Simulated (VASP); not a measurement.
OSZICAR of a VASP run on InPd:

OSZICAR:
```
...
RMM:   2    -0.226691379776E+00   -0.35225E-02   -0.18943E-02  1350   0.920E-01    0.730E-02
RMM:   3    -0.226621299103E+00    0.70081E-04   -0.16954E-03  1482   0.271E-01    0.368E-02
RMM:   4    -0.226531034444E+00    0.90265E-04   -0.18392E-04  1558   0.104E-01    0.310E-02
RMM:   5    -0.226473888369E+00    0.57146E-04   -0.29682E-05  1560   0.345E-02    0.374E-03
RMM:   6    -0.226459639455E+00    0.14249E-04   -0.54804E-06  1583   0.150E-02    0.374E-03
RMM:   7    -0.226455634300E+00    0.40052E-05   -0.14095E-06  1537   0.705E-03    0.209E-03
RMM:   8    -0.226447144066E+00    0.84902E-05   -0.46501E-07  1616   0.381E-03    0.862E-04
RMM:   9    -0.226450137768E+00   -0.29937E-05   -0.13194E-07  1580   0.172E-03    0.868E-04
RMM:  10    -0.226450368274E+00   -0.23051E-06   -0.36040E-08  1694   0.821E-04    0.528E-04
RMM:  11    -0.226449511698E+00    0.85658E-06    0.94237E-08  1587   0.493E-04    0.755E-05
RMM:  12    -0.226449147223E+00    0.36448E-06    0.56559E-08  1694   0.267E-04    0.874E-05
RMM:  13    -0.226449083234E+00    0.63988E-07    0.45981E-08  1701   0.138E-04    0.283E-05
RMM:  14    -0.226449059856E+00    0.23379E-07    0.18370E-08  1679   0.741E-05    0.198E-05
RMM:  15    -0.226449037355E+00    0.22501E-07    0.22885E-08  1669   0.444E-05    0.705E-06
RMM:  16    -0.226449039935E+00   -0.25801E-08    0.98416E-09  1507   0.252E-05    0.286E-06
 Linear response progress:
  Degree of freedom:   4/  8
       N       E                     dE             d eps       ncg     rms          rms(c)
RMM:   1    -0.252217005514E+00   -0.25222E+00   -0.64227E-03   720   0.494E+00
RMM:   2    -0.255095520653E+00   -0.28785E-02   -0.19811E-02   848   0.939E-01    0.118E-01
RMM:   3    -0.255049350895E+00    0.46170E-04   -0.18135E-03   951   0.290E-01    0.655E-02
RMM:   4    -0.254926790663E+00    0.12256E-03   -0.20002E-04   972   0.103E-01    0.389E-02
RMM:   5    -0.254896419383E+00    0.30371E-04   -0.32278E-05   897   0.401E-02    0.121E-02
RMM:   6    -0.254886252627E+00    0.10167E-04   -0.11394E-05   965   0.223E-02    0.481E-03
RMM:   7    -0.254887503312E+00   -0.12507E-05   -0.17451E-06   979   0.845E-03    0.534E-03
RMM:   8    -0.254887401777E+00    0.10153E-06   -0.19504E-07  1042   0.359E-03    0.687E-03
RMM:   9    -0.254886692632E+00    0.70915E-06   -0.39584E-07   891   0.187E-03    0.699E-03
RMM:  10    -0.254886518892E+00    0.17374E-06   -0.77673E-08   968   0.129E-03    0.605E-03
 Linear response progress:
  Degree of freedom:   5/  8
       N       E                     dE             d eps       ncg     rms          rms(c)
RMM:   1    -0.253664141099E+00   -0.25366E+00   -0.25554E-01  1604   0.246E+00
RMM:   2    -0.253460680322E+00    0.20346E-03   -0.24435E-02  1529   0.765E-01    0.725E-02
RMM:   3    -0.253760459403E+00   -0.29978E-03   -0.17099E-03  1541   0.176E-01    0.446E-02
RMM:   4    -0.254011804175E+00   -0.25134E-03   -0.11960E-04  1565   0.597E-02    0.158E-02
RMM:   5    -0.254116135580E+00   -0.10433E-03   -0.19951E-05  1557   0.259E-02    0.772E-03
RMM:   6    -0.254113973303E+00    0.21623E-05   -0.34820E-06  1434   0.110E-02    0.559E-03
RMM:   7    -0.254099060292E+00    0.14913E-04   -0.82271E-07  1500   0.612E-03    0.951E-04
RMM:   8    -0.254102336221E+00   -0.32759E-05   -0.12346E-07  1604   0.229E-03    0.623E-04
RMM:   9    -0.254100315086E+00    0.20211E-05   -0.70220E-09  1593   0.733E-04    0.325E-04
RMM:  10    -0.254097923991E+00    0.23911E-05    0.14810E-08  1556   0.344E-04    0.661E-05
RMM:  11    -0.254098412168E+00   -0.48818E-06    0.46089E-09  1621   0.151E-04    0.586E-05
RMM:  12    -0.254098493806E+00   -0.81638E-07    0.48320E-09  1651   0.633E-05    0.219E-05
RMM:  13    -0.254098557023E+00   -0.63217E-07    0.69034E-09  1685   0.210E-05    0.436E-06
RMM:  14    -0.254098585082E+00   -0.28059E-07   -0.80269E-10  1653   0.806E-06    0.325E-06
RMM:  15    -0.254098587893E+00   -0.28103E-08    0.66889E-10  1308   0.323E-06    0.169E-06
 Linear response progress:
  Degree of freedom:   6/  8
       N       E                     dE             d eps       ncg     rms          rms(c)
RMM:   1    -0.285104011282E+00   -0.28510E+00   -0.26808E-01  1013   0.280E+00
RMM:   2    -0.282726383692E+00    0.23776E-02   -0.25620E-02   970   0.108E+00    0.119E-01
RMM:   3    -0.282988569591E+00   -0.26219E-03   -0.13885E-03   859   0.248E-01    0.677E-02
RMM:   4    -0.283129401585E+00   -0.14083E-03   -0.38530E-04   889   0.128E-01    0.547E-02
RMM:   5    -0.283126413003E+00    0.29886E-05   -0.10812E-04   925   0.740E-02    0.162E-02
RMM:   6    -0.283133417948E+00   -0.70049E-05   -0.21843E-05   991   0.275E-02    0.124E-02
RMM:   7    -0.283116382379E+00    0.17036E-04   -0.48072E-06  1002   0.117E-02    0.962E-03
RMM:   8    -0.283108995471E+00    0.73869E-05   -0.85259E-07   964   0.430E-03    0.598E-03
RMM:   9    -0.283115613512E+00   -0.66180E-05   -0.98485E-07   955   0.440E-03    0.151E-03
RMM:  10    -0.283118365836E+00   -0.27523E-05   -0.35712E-07   970   0.240E-03    0.638E-04
RMM:  11    -0.283117285070E+00    0.10808E-05   -0.53983E-08   952   0.959E-04    0.547E-04
RMM:  12    -0.283113200720E+00    0.40843E-05   -0.92132E-08   923   0.643E-04    0.102E-03
RMM:  13    -0.283113817030E+00   -0.61631E-06   -0.98397E-08  1006   0.282E-04    0.299E-04
RMM:  14    -0.283114120059E+00   -0.30303E-06   -0.26329E-08  1027   0.275E-04    0.218E-04
RMM:  15    -0.283114628486E+00   -0.50843E-06   -0.34370E-08   937   0.138E-04    0.138E-04
RMM:  16    -0.283115196047E+00   -0.56756E-06    0.20715E-08   993   0.124E-04    0.132E-04
RMM:  17    -0.283115080186E+00    0.11586E-06   -0.14164E-08   923   0.494E-05    0.924E-05
RMM:  18    -0.283114778829E+00    0.30136E-06    0.16383E-08   866   0.490E-05    0.485E-05
RMM:  19    -0.283114863311E+00   -0.84482E-07   -0.10717E-09   970   0.256E-05    0.499E-06
RMM:  20    -0.283114868238E+00   -0.49268E-08   -0.19629E-09   906   0.131E-05    0.488E-06
 Linear response progress:
  Degree of freedom:   7/  8
       N       E                     dE             d eps       ncg     rms          rms(c)
RMM:   1    -0.253583886089E+00   -0.25358E+00   -0.24409E-01  1525   0.226E+00
RMM:   2    -0.253963291311E+00   -0.37941E-03   -0.30344E-02  1530   0.754E-01    0.610E-02
RMM:   3    -0.254138752981E+00   -0.17546E-03   -0.12462E-03  1497   0.133E-01    0.338E-02
RMM:   4    -0.254218184838E+00   -0.79432E-04   -0.83374E-05  1536   0.464E-02    0.119E-02
RMM:   5    -0.254255159435E+00   -0.36975E-04   -0.86800E-06  1514   0.155E-02    0.467E-03
RMM:   6    -0.254254649544E+00    0.50989E-06   -0.19311E-06  1457   0.769E-03    0.393E-03
RMM:   7    -0.254252327422E+00    0.23221E-05   -0.45415E-07  1418   0.442E-03    0.671E-04
RMM:   8    -0.254251643023E+00    0.68440E-06   -0.91266E-08  1659   0.170E-03    0.526E-04
RMM:   9    -0.254250386935E+00    0.12561E-05   -0.96388E-09  1533   0.590E-04    0.203E-04
RMM:  10    -0.254249500940E+00    0.88600E-06   -0.27391E-08  1561   0.291E-04    0.102E-04
RMM:  11    -0.254249813446E+00   -0.31251E-06   -0.25288E-09  1453   0.157E-04    0.518E-05
RMM:  12    -0.254249773431E+00    0.40016E-07    0.14816E-08  1750   0.696E-05    0.296E-05
RMM:  13    -0.254249728787E+00    0.44643E-07    0.90945E-09  1601   0.221E-05    0.629E-06
RMM:  14    -0.254249777241E+00   -0.48454E-07    0.14610E-10  1505   0.942E-06    0.683E-06
RMM:  15    -0.254249769818E+00    0.74231E-08   -0.18133E-09  1337   0.374E-06    0.172E-06
 Linear response progress:
  Degree of freedom:   8/  8
       N       E                     dE             d eps       ncg     rms          rms(c)
RMM:   1    -0.284275593646E+00   -0.28428E+00   -0.25007E-01   930   0.252E+00
RMM:   2    -0.284310685845E+00   -0.35092E-04   -0.27977E-02   959   0.841E-01    0.120E-01
RMM:   3    -0.284759919032E+00   -0.44923E-03   -0.21123E-03   853   0.263E-01    0.119E-01
RMM:   4    -0.284521004085E+00    0.23891E-03   -0.43686E-04   872   0.127E-01    0.461E-02
RMM:   5    -0.284631855354E+00   -0.11085E-03   -0.56062E-05   839   0.542E-02    0.173E-02
RMM:   6    -0.284665455201E+00   -0.33600E-04   -0.17356E-05   991   0.251E-02    0.842E-03
RMM:   7    -0.284655961807E+00    0.94934E-05   -0.18979E-06   920   0.885E-03    0.631E-03
RMM:   8    -0.284640629510E+00    0.15332E-04   -0.83604E-07   915   0.537E-03    0.315E-03
RMM:   9    -0.284640955548E+00   -0.32604E-06   -0.23585E-07   857   0.302E-03    0.175E-03
RMM:  10    -0.284647293216E+00   -0.63377E-05   -0.81114E-08   949   0.152E-03    0.588E-04
RMM:  11    -0.284649013271E+00   -0.17201E-05   -0.30164E-08   998   0.622E-04    0.324E-04
RMM:  12    -0.284649054419E+00   -0.41149E-07    0.51384E-09  1024   0.269E-04    0.110E-04
RMM:  13    -0.284651387026E+00   -0.23326E-05   -0.21693E-08   878   0.375E-04    0.688E-04
RMM:  14    -0.284651183604E+00    0.20342E-06    0.30939E-08   939   0.163E-04    0.266E-04
RMM:  15    -0.284651067017E+00    0.11659E-06   -0.74711E-09  1015   0.107E-04    0.798E-05
RMM:  16    -0.284651119991E+00   -0.52974E-07   -0.78752E-09   963   0.568E-05    0.519E-05
RMM:  17    -0.284651078438E+00    0.41553E-07    0.43890E-09   963   0.260E-05    0.378E-05
RMM:  18    -0.284651058919E+00    0.19520E-07    0.31334E-09  1008   0.166E-05    0.266E-05
RMM:  19    -0.284651055373E+00    0.35455E-08   -0.58716E-10   980   0.801E-06    0.115E-05
 Linear response finished
```

Q: Which electronic solver shows in the log?

A: The RMM lines are steps of the linear response to atomic displacements (IBRION = 8). They don't tell which solver the ground state used: the INCAR had ALGO = Normal.

Q: Did every linear-response loop shown reach EDIFF, and is its E the total energy?

A: No to both. Degree of freedom 4 stopped at a dE of 0.17374E-06, above EDIFF, while the others shown ended below it. The E column belongs to the response and isn't the total energy of the cell. The run had EDIFF = 1E-8, NELM = 100 (PBE GGA, plane waves, VASP's PBE PAW potentials (set 64)).  The cell holds a wide vacuum, so values per volume refer to the whole cell.

The cell is a sheet with vacuum, built from a generated structure and not relaxed.
